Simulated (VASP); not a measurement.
# MnSe with optB86b-vdW + U: from relaxation to properties, part 3 of 10

What structure does MnSe take at this level, and what are its properties? The start is a cell from a database of measured crystal structures.

VASP 6.6.1, plane waves and PAW; the level of theory is named at each step.

So far, gap on the k-mesh (eV): step 2 (magnetic start: ferromagnetic) 0.664; step 3 (magnetic start: antiferromagnetic, q = (0, 0, 1/2)) 1.79.

The database entry behind the starting cell differs from later determinations by our own check (about 0.4 % short), so it need not match the best structure at ambient conditions.

## 4. Magnetic start: antiferromagnetic, q = (1/2, 1/2, 0)

Level of this step: optB86b-vdW, DFT+U (Mn d 5 eV), spin-polarised from an antiferromagnetic start; plane waves and PAW (Mn_pv, Se) (VASP).

Next, a pattern with opposite moments, which needs a doubled cell; q is given in the reciprocal vectors of the primitive cell.

Contents of INCAR:

```
SYSTEM = MnSe
PREC = Accurate
ENCUT = 400
EDIFF = 1E-06
NELM = 100
ISMEAR = 0
SIGMA = 0.05
LREAL = .FALSE.
ALGO = Normal
GGA = MK
AGGAC = 0
LUSE_VDW = .TRUE.
PARAM1 = 0.1234
PARAM2 = 1
LASPH = .TRUE.
NBANDS = 27
ISPIN = 2
MAGMOM = 4 -4 0 0
LDAU = .TRUE.
LDAUTYPE = 2
LDAUL = 2 -1
LDAUU = 5 0
LDAUJ = 0 0
LDAUPRINT = 1
LMAXMIX = 4
LORBIT = 11
LWAVE = .FALSE.
LCHARG = .FALSE.
KPAR = 4
ISIF = 2
```

Contents of POSCAR:

```
MnSe
1.0
    0.0000000000      5.4400000000      5.4400000000
    2.7200000000      2.7200000000      5.4400000000
    2.7200000000      2.7200000000      0.0000000000
Mn Se
2 2
Direct
    0.0000000000      0.0000000000      0.0000000000
    0.5000000000      0.0000000000      0.0000000000
    0.0000000000      0.5000000000      0.5000000000
    0.5000000000      0.5000000000      0.5000000000
```

Contents of KPOINTS:

```
Automatic mesh
0
Gamma
7 7 7
0 0 0
```

Potentials, in the order of the species: Mn_pv and Se (PBE family, release 64).

On the command line:

```
> mpirun -np 4 vasp_std
```

Output:

```text
[... set-up lines as in an earlier step ...]
 entering main loop
       N       E                     dE             d eps       ncg     rms          rms(c)
DAV:   1     0.328853795129E+03    0.32885E+03   -0.18482E+04  4976   0.121E+03
DAV:   2     0.114709198371E+02   -0.31738E+03   -0.30715E+03  4413   0.359E+02
DAV:   3    -0.108772415724E+02   -0.22348E+02   -0.21961E+02  4926   0.988E+01
DAV:   4    -0.114332757078E+02   -0.55603E+00   -0.55437E+00  4999   0.153E+01
DAV:   5    -0.114398661669E+02   -0.65905E-02   -0.65890E-02  4891   0.201E+00    0.139E+01
DAV:   6    -0.128706447158E+02   -0.14308E+01   -0.17894E+01  4401   0.449E+01    0.149E+01
DAV:   7    -0.139434045951E+02   -0.10728E+01   -0.29283E+00  4699   0.123E+01    0.805E+00
DAV:   8    -0.139386807079E+02    0.47239E-02   -0.23960E-01  4849   0.393E+00    0.495E+00
DAV:   9    -0.139975961379E+02   -0.58915E-01   -0.46131E-02  4796   0.234E+00    0.523E-01
DAV:  10    -0.139977085696E+02   -0.11243E-03   -0.12935E-02  5134   0.120E+00    0.234E-01
DAV:  11    -0.139982117402E+02   -0.50317E-03   -0.11721E-03  4791   0.285E-01    0.114E-01
DAV:  12    -0.139983669123E+02   -0.15517E-03   -0.14437E-04  4801   0.120E-01    0.543E-02
DAV:  13    -0.139984068180E+02   -0.39906E-04   -0.73515E-05  4483   0.420E-02    0.211E-02
DAV:  14    -0.139984085451E+02   -0.17271E-05   -0.42913E-06  4820   0.154E-02    0.937E-03
DAV:  15    -0.139984105369E+02   -0.19918E-05   -0.35877E-06  4556   0.127E-02    0.362E-03
DAV:  16    -0.139984107824E+02   -0.24552E-06   -0.73524E-07  2358   0.461E-03
   1 F= -.13998411E+02 E0= -.13998411E+02  d E =-.668301E-21  mag=     0.0000
```

Run time: 2.5 min. Hardware: 4 MPI ranks of AMD EPYC 7R43, shared host; peak memory 2.8 GiB.

Parts of OUTCAR (step 4):

```text
  LATTYP: Found a simple tetragonal cell.
 ALAT       =     3.8466608897
 C/A-ratio  =     1.4142135624

 Subroutine GETGRP returns: Found 16 space group operations
 (whereof 16 operations were pure point group operations)

The static configuration has the point symmetry D_4h.

 Found     40 irreducible k-points:

   k-points           NKPTS =     40   k-points in BZ     NKDIM =     40   number of bands    NBANDS=     27

   dimension x,y,z NGX =    50 NGY =   48 NGZ =   28
   dimension x,y,z NGXF=   100 NGYF=   96 NGZF=   56

   ENCUT  =  400.0 eV  29.40 Ry    5.42 a.u.  12.55 10.87  6.27*2*pi/ulx,y,z

   NELECT =      38.0000    total number of electrons

atom =   1  type =  1  l = 2

 onsite density matrix

spin component  1

  0.9373 -0.0000 -0.0000  0.0000 -0.0000
 -0.0000  0.9366  0.0000  0.0000 -0.0000
 -0.0000  0.0000  0.9554  0.0000  0.0000
  0.0000  0.0000  0.0000  0.9366 -0.0000
 -0.0000 -0.0000  0.0000 -0.0000  0.9555

spin component  2

  0.0136  0.0000  0.0000 -0.0000  0.0000
  0.0000  0.0144 -0.0000 -0.0000  0.0000
  0.0000 -0.0000  0.0709  0.0000 -0.0000
 -0.0000 -0.0000  0.0000  0.0144  0.0000
  0.0000  0.0000 -0.0000  0.0000  0.0731

 occupancies and eigenvectors

  o =  0.0136  v =  0.0000  0.0000  0.0000  0.0000  0.0000  1.0000 -0.0000 -0.0000  0.0000 -0.0000      0.0000  0.0000  0.0000  0.0000  0.0000  0.0000  0.0000  0.0000  0.0000  0.0000
  o =  0.0144  v =  0.0000  0.0000  0.0000  0.0000  0.0000  0.0000  1.0000 -0.0000  0.0051  0.0000      0.0000  0.0000  0.0000  0.0000  0.0000  0.0000  0.0000  0.0000  0.0000  0.0000
  o =  0.0144  v =  0.0000  0.0000  0.0000  0.0000  0.0000  0.0000  0.0051  0.0000 -1.0000  0.0000      0.0000  0.0000  0.0000  0.0000  0.0000  0.0000  0.0000  0.0000  0.0000  0.0000
  o =  0.0709  v =  0.0000  0.0000  0.0000  0.0000  0.0000  0.0000 -0.0000  1.0000  0.0000  0.0000      0.0000  0.0000  0.0000  0.0000  0.0000  0.0000  0.0000  0.0000  0.0000  0.0000
  o =  0.0731  v =  0.0000  0.0000  0.0000  0.0000  0.0000 -0.0000  0.0000  0.0000 -0.0000 -1.0000      0.0000  0.0000  0.0000  0.0000  0.0000  0.0000  0.0000  0.0000  0.0000  0.0000
  o =  0.9366  v =  0.0000  0.0068 -0.0000 -1.0000  0.0000  0.0000  0.0000  0.0000  0.0000  0.0000      0.0000  0.0000  0.0000  0.0000  0.0000  0.0000  0.0000  0.0000  0.0000  0.0000
  o =  0.9366  v =  0.0000 -1.0000  0.0000 -0.0068  0.0000  0.0000  0.0000  0.0000  0.0000  0.0000      0.0000  0.0000  0.0000  0.0000  0.0000  0.0000  0.0000  0.0000  0.0000  0.0000
  o =  0.9373  v =  1.0000  0.0000  0.0000  0.0000  0.0000  0.0000  0.0000  0.0000  0.0000  0.0000      0.0000  0.0000  0.0000  0.0000  0.0000  0.0000  0.0000  0.0000  0.0000  0.0000
  o =  0.9554  v =  0.0000  0.0000  1.0000 -0.0000  0.0000  0.0000  0.0000  0.0000  0.0000  0.0000      0.0000  0.0000  0.0000  0.0000  0.0000  0.0000  0.0000  0.0000  0.0000  0.0000
  o =  0.9555  v =  0.0000 -0.0000  0.0000 -0.0000 -1.0000  0.0000  0.0000  0.0000  0.0000  0.0000      0.0000  0.0000  0.0000  0.0000  0.0000  0.0000  0.0000  0.0000  0.0000  0.0000

atom =   2  type =  1  l = 2

 onsite density matrix

spin component  1

  0.0136 -0.0000 -0.0000  0.0000 -0.0000
 -0.0000  0.0144 -0.0000 -0.0000 -0.0000
 -0.0000 -0.0000  0.0709  0.0000  0.0000
  0.0000 -0.0000  0.0000  0.0144 -0.0000
 -0.0000 -0.0000  0.0000 -0.0000  0.0731

spin component  2

  0.9373 -0.0000  0.0000  0.0000  0.0000
 -0.0000  0.9366  0.0000  0.0000 -0.0000
  0.0000  0.0000  0.9554 -0.0000  0.0000
  0.0000  0.0000 -0.0000  0.9366  0.0000
  0.0000 -0.0000  0.0000  0.0000  0.9555

 occupancies and eigenvectors

  o =  0.0136  v =  1.0000  0.0000  0.0000 -0.0000  0.0000  0.0000  0.0000  0.0000  0.0000  0.0000      0.0000  0.0000  0.0000  0.0000  0.0000  0.0000  0.0000  0.0000  0.0000  0.0000
  o =  0.0144  v = -0.0000  1.0000  0.0000  0.0024  0.0000  0.0000  0.0000  0.0000  0.0000  0.0000      0.0000  0.0000  0.0000  0.0000  0.0000  0.0000  0.0000  0.0000  0.0000  0.0000
  o =  0.0144  v = -0.0000  0.0024 -0.0000 -1.0000  0.0000  0.0000  0.0000  0.0000  0.0000  0.0000      0.0000  0.0000  0.0000  0.0000  0.0000  0.0000  0.0000  0.0000  0.0000  0.0000
  o =  0.0709  v = -0.0000 -0.0000  1.0000 -0.0000 -0.0000  0.0000  0.0000  0.0000  0.0000  0.0000      0.0000  0.0000  0.0000  0.0000  0.0000  0.0000  0.0000  0.0000  0.0000  0.0000
  o =  0.0731  v =  0.0000  0.0000 -0.0000 -0.0000 -1.0000  0.0000  0.0000  0.0000  0.0000  0.0000      0.0000  0.0000  0.0000  0.0000  0.0000  0.0000  0.0000  0.0000  0.0000  0.0000
  o =  0.9366  v =  0.0000  0.0000  0.0000  0.0000  0.0000  0.0000  0.0724  0.0000 -0.9974 -0.0000      0.0000  0.0000  0.0000  0.0000  0.0000  0.0000  0.0000  0.0000  0.0000  0.0000
  o =  0.9366  v =  0.0000  0.0000  0.0000  0.0000  0.0000  0.0000 -0.9974  0.0000 -0.0724 -0.0000      0.0000  0.0000  0.0000  0.0000  0.0000  0.0000  0.0000  0.0000  0.0000  0.0000
  o =  0.9373  v =  0.0000  0.0000  0.0000  0.0000  0.0000  1.0000  0.0000  0.0000  0.0000  0.0000      0.0000  0.0000  0.0000  0.0000  0.0000  0.0000  0.0000  0.0000  0.0000  0.0000
  o =  0.9554  v =  0.0000  0.0000  0.0000  0.0000  0.0000  0.0000 -0.0000 -1.0000 -0.0000 -0.0000      0.0000  0.0000  0.0000  0.0000  0.0000  0.0000  0.0000  0.0000  0.0000  0.0000
  o =  0.9555  v =  0.0000  0.0000  0.0000  0.0000  0.0000  0.0000 -0.0000 -0.0000 -0.0000  1.0000      0.0000  0.0000  0.0000  0.0000  0.0000  0.0000  0.0000  0.0000  0.0000  0.0000

 E-fermi :   5.5035

 spin component 1
 k-point     1 :       0.0000    0.0000    0.0000
  band No.  band energies     occupation
    ...
     15       2.7078      1.00000
     16       2.7078      1.00000
     17       4.4443      1.00000
     18       4.4443      1.00000
     19       4.4454      1.00000
     20       6.1613      0.00000
     21       6.7537      0.00000
     22       7.5896      0.00000
     23       7.8098      0.00000
     24       8.2084      0.00000
    ...

 k-point     2 :       0.1429    0.0000    0.0000
  band No.  band energies     occupation
    ...
     15       2.0573      1.00000
     16       2.8893      1.00000
     17       3.4470      1.00000
     18       4.2308      1.00000
     19       4.4636      1.00000
     20       6.8852      0.00000
     21       7.2606      0.00000
     22       8.1192      0.00000
     23       8.1375      0.00000
     24       8.2357      0.00000
    ...

 k-point     3 :       0.2857    0.0000    0.0000
  band No.  band energies     occupation
    ...
     15       1.2428      1.00000
     16       2.1778      1.00000
     17       3.1168      1.00000
     18       3.6517      1.00000
     19       4.7185      1.00000
     20       7.5548      0.00000
     21       8.0882      0.00000
     22       8.2987      0.00000
     23       8.4253      0.00000
     24       8.6641      0.00000
    ...

 k-point     4 :       0.4286    0.0000    0.0000
  band No.  band energies     occupation
    ...
     15       1.6094      1.00000
     16       1.7332      1.00000
     17       2.9434      1.00000
     18       3.1565      1.00000
     19       5.1362      1.00000
     20       8.0357      0.00000
     21       8.3514      0.00000
     22       8.4901      0.00000
     23       8.5997      0.00000
     24       9.4756      0.00000
    ...

Total vdW correction in eV:      6.8137083

  Total        1.2899621      1.2899621      1.3811869      0.0000000      0.0000000      0.0000000
  in kB       25.6756142     25.6756142     27.4913659      0.0000000      0.0000000      0.0000000
  external PRESSURE =      26.2808648 kB  Pullay stress =       0.0000000 kB

  energy-cutoff  :      400.00
  volume of cell :       80.49
      direct lattice vectors                 reciprocal lattice vectors
     0.000000000  5.440000000  5.440000000    -0.183823529  0.183823529  0.000000000
     2.720000000  2.720000000  5.440000000     0.183823529 -0.183823529  0.183823529
     2.720000000  2.720000000  0.000000000     0.183823529  0.183823529 -0.183823529

 POSITION                                       TOTAL-FORCE (eV/Angst)
 -----------------------------------------------------------------------------------
      0.00000      0.00000      0.00000        -0.000000      0.000000      0.000000
      0.00000      2.72000      2.72000         0.000000     -0.000000      0.000000
      2.72000      2.72000      2.72000        -0.000000     -0.000000     -0.000000
      2.72000      5.44000      5.44000         0.000000     -0.000000      0.000000
 -----------------------------------------------------------------------------------
    total drift:                               -0.000000     -0.000000      0.000000

  FREE ENERGIE OF THE ION-ELECTRON SYSTEM (eV)
  ---------------------------------------------------
  free  energy   TOTEN  =       -13.9984107824 eV

  energy  without entropy=      -13.9984107824  energy(sigma->0) =      -13.99841078

Total vdW correction in eV:      6.8136881

 total charge
# of ion       s       p       d       tot
------------------------------------------
    1        0.229   6.167   4.891  11.287
    2        0.229   6.167   4.891  11.287
    3        1.443   2.473   0.022   3.939
    4        1.443   2.473   0.022   3.939
--------------------------------------------------
tot          3.346  17.280   9.826  30.452

 magnetization (x)
# of ion       s       p       d       tot
------------------------------------------
    1        0.040   0.035   4.525   4.600
    2       -0.040  -0.035  -4.525  -4.600
    3       -0.005  -0.012  -0.004  -0.021
    4        0.005   0.012   0.004   0.021
--------------------------------------------------
tot          0.000   0.000   0.000   0.000

[... 6 further parts left out ...]
```

At this level the cell is under a pressure of 2.6 GPa, so at these settings it is away from equilibrium.

Numbers from this step:

```
irreducible k-points           : 40
symmetry operations            : 16
free energy (TOTEN)            : -14.00 eV
Fermi energy                   : 5.503 eV
pressure                       : 2.628 GPa
valence top at k               : 0.2857, -0.4286, 0.1429
conduction bottom at k         : 0, 0.4286, 0.4286
least direct gap at k          : 0, 0, 0
gap on the k-mesh              : 0.9461 eV
least direct gap on the k-mesh : 1.716 eV
```

Spin moment in the PAW sphere by atom:

```csv
atom,spin moment in the PAW sphere (μB)
Mn1,4.60
Mn2,-4.60
Se3,-0.02
Se4,0.02
```

The energy lies -4.1 meV an atom from the first pattern. The run ends antiferromagnetic with a largest moment of 4.60 μB, and the mesh shows a gap of 0.95 eV.

## 5. The orders side by side

This step: collinear orders at optB86b-vdW, DFT+U (Mn d 5 eV); plane waves and PAW (VASP 6.6.1).

This step runs nothing: it gathers the runs above.

Patterns, by row:

```csv
start,atoms,energy less that of the first (meV/atom),largest site moment (μB),end state
ferromagnetic,2,0,4.62,ferromagnetic
"antiferromagnetic, q = (0, 0, 1/2)",4,-15,4.55,antiferromagnetic
"antiferromagnetic, q = (1/2, 1/2, 0)",4,-4.1,4.6,antiferromagnetic
```

The session goes on in the lowest magnetic state found: antiferromagnetic, q = (0, 0, 1/2). The patterns fill cells of other size, so they are sampled unlike, which blurs small differences between them. The next one lies 11.0 meV an atom higher.

(Continued in part 4 of 10.)

[Lines on the potential files, build, host, timing and source positions are cut from VASP's logs without a mark.]

[Logs are printed without paths, hosts, clocks, repeated set-up lines and the standing remarks that a program may print on its own settings, such as how far it seeks lower states.]

[Hosts, paths, dates, database ids (printed as entryN), source tags and the programs' standing remarks are cut or masked in the printed files.]

[A measured line is paired with the nearest computed mode of its activity, which favours agreement.]

[In band tables of VASP the shares of atoms and orbitals are scaled to a sum of 1 inside the atoms' spheres.]
